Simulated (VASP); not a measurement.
# Cr3BRh (Pm-3m) in VASP: single point with PBE

Aim: the single point of Cr3BRh with PBE.

Everything below comes from runs of VASP 6.6.1. Logs are shortened: lines on timing, memory, paths and dates and some standing lists are left out, and cuts for length are marked.

**1. The cell of the first run**

It takes space group Pm-3m (No. 221, cubic). Conventional cell: a = 3.877 Å, b = 3.877 Å, c = 3.877 Å, α = 90.00°, β = 90.00°, γ = 90.00°. Within 3.6 Å of Rh (site symmetry m-3m) lie 12 Cr at 2.74 Å and 8 B at 3.36 Å. Within 2.6 Å of B (site symmetry m-3m) lie 6 Cr at 1.94 Å. Cr (site symmetry 4/mmm) has 2 B at 1.94 Å within 2.6 Å.

**2. Single point, PBE, collinear spin, ferromagnetic start**

INCAR reads:

```
ALGO = Normal
EDIFF = 1E-6
ENCUT = 520
GGA = PE
ISIF = 2
ISMEAR = 0
ISPIN = 2
LASPH = True
LCHARG = True
LELF = True
LMAXMIX = 4
LORBIT = 11
LREAL = False
LVHAR = True
LWAVE = False
MAGMOM = 0 0 4.5 4.5 4.5
NBANDS = 39
NELM = 150
PREC = Accurate
SIGMA = 0.1
```

KPOINTS reads:

```
k-points
0
Gamma
  10 10 10
```

POSCAR reads:

```
Cr3BRh
1.0
    3.8768947777      0.0000000000      0.0000000000
    0.0000000000      3.8768947777      0.0000000000
    0.0000000000      0.0000000000      3.8768947777
Rh B Cr
1 1 3
Direct
    0.0000000000      0.0000000000      0.0000000000
    0.5000000000      0.5000000000      0.5000000000
    0.5000000000      0.5000000000      0.0000000000
    0.5000000000      0.0000000000      0.5000000000
    0.0000000000      0.5000000000      0.5000000000
```

Potentials or basis: VASP PAW PBE potentials, release 64 (Rh_pv, B, Cr_pv).

On the command line:

```
> cat potpaw_PBE.64/Rh_pv/POTCAR potpaw_PBE.64/B/POTCAR potpaw_PBE.64/Cr_pv/POTCAR > POTCAR
> mpirun -np 1 vasp_std > vasp.out
```

OUTCAR:

```text
EDIFF = 1E-6
   ENCUT = 520
   GGA = PE
   ISIF = 2
   ISMEAR = 0
   ISPIN = 2
   LASPH = True
   LORBIT = 11
   LREAL = False
   NELM = 150
   PREC = Accurate

 ion  position               nearest neighbor table
   1  0.000  0.000  0.000-   3 2.74   4 2.74   5 2.74   4 2.74   5 2.74   3 2.74   5 2.74   5 2.74
                             3 2.74   4 2.74   4 2.74   3 2.74
   2  0.500  0.500  0.500-   3 1.94   4 1.94   5 1.94   3 1.94   4 1.94   5 1.94
   3  0.500  0.500  0.000-   2 1.94   2 1.94   4 2.74   5 2.74   1 2.74   4 2.74   5 2.74   1 2.74
                             4 2.74   4 2.74   1 2.74   5 2.74   5 2.74   1 2.74
   4  0.500  0.000  0.500-   2 1.94   2 1.94   3 2.74   5 2.74   1 2.74   3 2.74   1 2.74   3 2.74
                             5 2.74   3 2.74   1 2.74   5 2.74   1 2.74   5 2.74
   5  0.000  0.500  0.500-   2 1.94   2 1.94   3 2.74   4 2.74   1 2.74   3 2.74   1 2.74   4 2.74
                             1 2.74   1 2.74   3 2.74   4 2.74   3 2.74   4 2.74

  LATTYP: Found a simple cubic cell.
 ALAT       =     3.8768947777

  Lattice vectors:

 A1 = (   3.8768947777,   0.0000000000,   0.0000000000)
 A2 = (   0.0000000000,   3.8768947777,   0.0000000000)
 A3 = (   0.0000000000,   0.0000000000,   3.8768947777)

Analysis of symmetry for initial positions (statically):
=====================================================================
 Subroutine PRICEL returns:
 Original cell was already a primitive cell.

 Routine SETGRP: Setting up the symmetry group for a
 simple cubic supercell.

 Subroutine GETGRP returns: Found 48 space group operations
 (whereof 48 operations were pure point group operations)
 out of a pool of 48 trial point group operations.

The static configuration has the point symmetry O_h .

Analysis of symmetry for dynamics (positions and initial velocities):
=====================================================================
 Subroutine PRICEL returns:
 Original cell was already a primitive cell.

 Routine SETGRP: Setting up the symmetry group for a
 simple cubic supercell.

 Subroutine GETGRP returns: Found 48 space group operations
 (whereof 48 operations were pure point group operations)
 out of a pool of 48 trial point group operations.

The dynamic configuration has the point symmetry O_h .

Analysis of structural, dynamic, and magnetic symmetry:
=====================================================================
 Subroutine PRICEL returns:
 Original cell was already a primitive cell.

 Routine SETGRP: Setting up the symmetry group for a
 simple cubic supercell.

 Subroutine GETGRP returns: Found 48 space group operations
 (whereof 48 operations were pure point group operations)
 out of a pool of 48 trial point group operations.

The overall configuration has the point symmetry O_h .

 Subroutine INISYM returns: Found 48 space group operations
 (whereof 48 operations are pure point group operations),
 and found     1 'primitive' translations

----------------------------------------------------------------------------------------

                                     Primitive cell

  volume of cell :      58.2709

  direct lattice vectors                    reciprocal lattice vectors
     3.876894778  0.000000000  0.000000000     0.257938391  0.000000000  0.000000000
     0.000000000  3.876894778  0.000000000     0.000000000  0.257938391  0.000000000
     0.000000000  0.000000000  3.876894778     0.000000000  0.000000000  0.257938391

  length of vectors
     3.876894778  3.876894778  3.876894778     0.257938391  0.257938391  0.257938391

  position of ions in fractional coordinates (direct lattice)
     0.000000000  0.000000000  0.000000000
     0.500000000  0.500000000  0.500000000
     0.500000000  0.500000000  0.000000000
     0.500000000  0.000000000  0.500000000
     0.000000000  0.500000000  0.500000000

  ion indices of the primitive-cell ions
   primitive index   ion index
                 1           1
                 2           2
                 3           3
                 4           4
                 5           5

[... 29 lines left out ...]
  0.100000  0.000000  0.000000      6.000000
  0.200000  0.000000  0.000000      6.000000
  0.300000  0.000000  0.000000      6.000000
  0.400000  0.000000  0.000000      6.000000
  0.500000  0.000000  0.000000      3.000000
[... 16 lines left out ...]
  0.200000  0.100000  0.100000     24.000000
  0.300000  0.100000  0.100000     24.000000
 [... further k-points ...]
   k-points           NKPTS =     56   k-points in BZ     NKDIM =     56   number of bands    NBANDS=     39
   number of dos      NEDOS =    301   number of ions     NIONS =      5
   total plane-waves  NPLWV =  27000
   dimension x,y,z NGX =    30 NGY =   30 NGZ =   30
   dimension x,y,z NGXF=    60 NGYF=   60 NGZF=   60
   ions per type =               1   1   3
   NGX,Y,Z   is equivalent  to a cutoff of  12.86, 12.86, 12.86 a.u.
   NGXF,Y,Z  is equivalent  to a cutoff of  25.73, 25.73, 25.73 a.u.
 SYSTEM =  unknown system
   PREC   = accura    normal or accurate (medium, high low for compatibility)
   ISTART =      0    job   : 0-new  1-cont  2-samecut
   ICHARG =      2    charge: 1-file 2-atom 10-const
   ISPIN  =      2    spin polarized calculation?
   LNONCOLLINEAR =      F non collinear calculations
   LSORBIT =      F    spin-orbit coupling
   LASPH  =      T    aspherical Exc in radial PAW
   ENCUT  =  520.0 eV  38.22 Ry    6.18 a.u.   7.21  7.21  7.21*2*pi/ulx,y,z
   NELM   =    150;   NELMIN=  2; NELMDL= -5     # of ELM steps
   EDIFF  = 0.1E-05   stopping-criterion for ELM
   LREAL  =      F    real-space projection
   EDIFFG = 0.1E-04   stopping-criterion for IOM
   NSW    =      0    number of steps for IOM
   IBRION =     -1    ionic relax: 0-MD 1-quasi-New 2-CG
   NFREE  =      0    steps in history (QN), initial steepest desc. (CG)
   ISIF   =      2    stress and relaxation
   ISYM   =      2    0-nonsym 1-usesym 2-fastsym
   POTIM  = 0.5000    time-step for ionic-motion
   TEBEG  =    0.0;   TEEND  =   0.0 temperature during run
   PSTRESS=    0.0 pullay stress
   NELECT =      54.0000    total number of electrons
   NUPDOWN=      -1.0000    fix difference up-down
   EMIN   =  10.00;   EMAX   =-10.00  energy-range for DOS
   EFERMI =   0.00;   METHOD = LEGACY
   ISMEAR =     0;   SIGMA  =   0.10  broadening in eV -4-tet -1-fermi 0-gaus
   EFERMI_NEDOS =   21; number of points for ismear=-14 and -15
   IALGO  =     38    algorithm
   IMIX   =      4    mixing-type and parameters
     AMIX     =   0.40;   BMIX     =  1.00
     AMIX_MAG =   1.60;   BMIX_MAG =  1.00
  volume/ion in A,a.u.               =      11.65        78.65
  Fermi-wavevector in a.u.,A,eV,Ry     =   1.596083  3.016159 34.660572  2.547480
  Thomas-Fermi vector in A             =   2.693901
   LORBIT       =     11    0 simple, 1 ext, 2 COOP (PROOUT), +10 PAW based schemes
   GGA     = PE    functional components
   LHFCALC =     F    Hartree Fock is set to
   AEXX    =    0.0000 exact exchange contribution
   IVDW    =     0    specifies the selected vdW correction
   LEPSILON=     F    determine dielectric tensor
   LRPA    =     F    only Hartree local field effects (RPA)
 spin polarized calculation
 Gauss-broadening in eV      SIGMA  =   0.10
  energy-cutoff  :      520.00
  volume of cell :       58.27
 maximum number of plane-waves:      1596
 NGX is ok and might be reduce to    30
   NGX = 15   NGY = 15   NGZ = 15

 number of electron      53.9999997 magnetization       0.0050055

 number of electron      53.9999997 magnetization      -0.0022684

 Free energy of the ion-electron system (eV)
  ---------------------------------------------------
  ext. energy  EPLUGINS =         0.00000000
  ---------------------------------------------------
  free energy    TOTEN  =       -41.60912769 eV

  energy without entropy =      -41.57809603  energy(sigma->0) =      -41.59361186

 E-fermi :   9.6055     XC(G=0): -13.2071

 val. band max:        9.6050121087   @ k =   0.5000   0.5000   0.1000
 cond. band min:       9.6060954277   @ k =   0.5000   0.5000   0.1000
 fundamental gap:      0.0010833190
 Fermi energy:         9.6054670636

 spin component 1

 k-point     1 :       0.0000    0.0000    0.0000
  band No.  band energies     occupation
      1     -36.7892      1.00000
      2     -36.7892      1.00000
      3     -36.7892      1.00000
      4     -33.6189      1.00000
      5     -33.6189      1.00000
      6     -33.6189      1.00000
[... 997 lines left out ...]
     38      16.8071      0.00000
     39      16.8159      0.00000

 [... further k-points ...]

 spin component 2

 k-point     1 :       0.0000    0.0000    0.0000
  band No.  band energies     occupation
      1     -36.7893      1.00000
      2     -36.7893      1.00000
      3     -36.7893      1.00000
      4     -33.6196      1.00000
      5     -33.6196      1.00000
      6     -33.6196      1.00000
[... 997 lines left out ...]
     38      16.8061      0.00000
     39      16.8155      0.00000

 [... further k-points ...]

------------------------ aborting loop because EDIFF is reached ----------------------------------------

  FORCE on cell =-STRESS in cart. coord.  units (eV):
  Direction    XX          YY          ZZ          XY          YZ          ZX
  --------------------------------------------------------------------------------------
  -------------------------------------------------------------------------------------
  Total       -0.0140008     -0.0140008     -0.0140008     -0.0000000     -0.0000000     -0.0000000
  in kB       -0.3849558     -0.3849558     -0.3849558     -0.0000000     -0.0000000     -0.0000000
  external PRESSURE =      -0.3849558 kB  Pullay stress =       0.0000000 kB

 VOLUME and BASIS-vectors are now :
 -----------------------------------------------------------------------------
  energy-cutoff  :      520.00
  volume of cell :       58.27
      direct lattice vectors                 reciprocal lattice vectors
     3.876894778  0.000000000  0.000000000     0.257938391  0.000000000  0.000000000
     0.000000000  3.876894778  0.000000000     0.000000000  0.257938391  0.000000000
     0.000000000  0.000000000  3.876894778     0.000000000  0.000000000  0.257938391

 POSITION                                       TOTAL-FORCE (eV/Angst)
 -----------------------------------------------------------------------------------
      0.00000      0.00000      0.00000         0.000000      0.000000      0.000000
      1.93845      1.93845      1.93845         0.000000      0.000000      0.000000
      1.93845      1.93845      0.00000         0.000000      0.000000      0.000000
      1.93845      0.00000      1.93845         0.000000      0.000000      0.000000
      0.00000      1.93845      1.93845         0.000000      0.000000      0.000000
 -----------------------------------------------------------------------------------
    total drift:                                0.000000      0.000000     -0.000000

  FREE ENERGIE OF THE ION-ELECTRON SYSTEM (eV)
  ---------------------------------------------------
  free  energy   TOTEN  =       -41.6091276917 eV

  energy  without entropy=      -41.5780960257  energy(sigma->0) =      -41.59361186

 total charge

# of ion       s       p       d       tot
------------------------------------------
    1        0.417   6.280   7.019  13.716
    2        0.841   1.384   0.000   2.225
    3        0.384   6.406   4.196  10.986
    4        0.384   6.406   4.196  10.986
    5        0.384   6.406   4.196  10.986
--------------------------------------------------
tot          2.410  26.882  19.609  48.901

 magnetization (x)

# of ion       s       p       d       tot
------------------------------------------
    1        0.000   0.000  -0.000  -0.000
    2        0.000   0.000   0.000   0.000
    3       -0.000   0.000  -0.001  -0.001
    4       -0.000   0.000  -0.001  -0.001
    5       -0.000   0.000  -0.001  -0.001
--------------------------------------------------
tot          0.000   0.000  -0.002  -0.002
```

It took 7.8 min on 1 thread of Intel Xeon (Emerald Rapids), shared host; peak memory 0.33 GiB.

What came out:

```
Free energy                                           : -41.6091 eV
Pressure                                              : 0.0 GPa
Band gap on the k mesh                                : zero (filled and empty bands overlap)
Net moment                                            : 0.00 μB per cell
Valence electrons inside the program's atomic spheres : Rh 13.72; B 2.23; Cr 10.99
```

Levels at points of the mesh, in eV from the Fermi level:
Spin up:
```csv
k point,band 24,band 25,band 26,band 27,band 28,band 29,band 30,band 31
"(0.00, 0.00, 0.00)",-0.57,-0.57,0.25,0.25,1.07,1.07,1.63,1.63
"(0.50, 0.00, 0.00)",-1.05,-0.95,-0.95,-0.16,0.39,0.39,0.49,0.77
"(0.50, 0.50, 0.00)",-1.53,-1.34,-0.57,-0.57,0.09,0.09,0.18,0.64
"(0.50, 0.50, 0.50)",-0.68,-0.68,0.41,0.41,0.41,1.08,1.08,1.08
```
Spin down:
| k point | band 24 | band 25 | band 26 | band 27 | band 28 | band 29 | band 30 | band 31 |
| --- | --- | --- | --- | --- | --- | --- | --- | --- |
| (0.00, 0.00, 0.00) | -0.57 | -0.57 | 0.25 | 0.25 | 1.07 | 1.07 | 1.63 | 1.63 |
| (0.50, 0.00, 0.00) | -1.05 | -0.95 | -0.95 | -0.16 | 0.39 | 0.39 | 0.49 | 0.76 |
| (0.50, 0.50, 0.00) | -1.53 | -1.34 | -0.57 | -0.57 | 0.09 | 0.09 | 0.18 | 0.64 |
| (0.50, 0.50, 0.50) | -0.68 | -0.68 | 0.41 | 0.41 | 0.41 | 1.08 | 1.08 | 1.08 |

Caveat: the moments typed at the start vanished in this run.
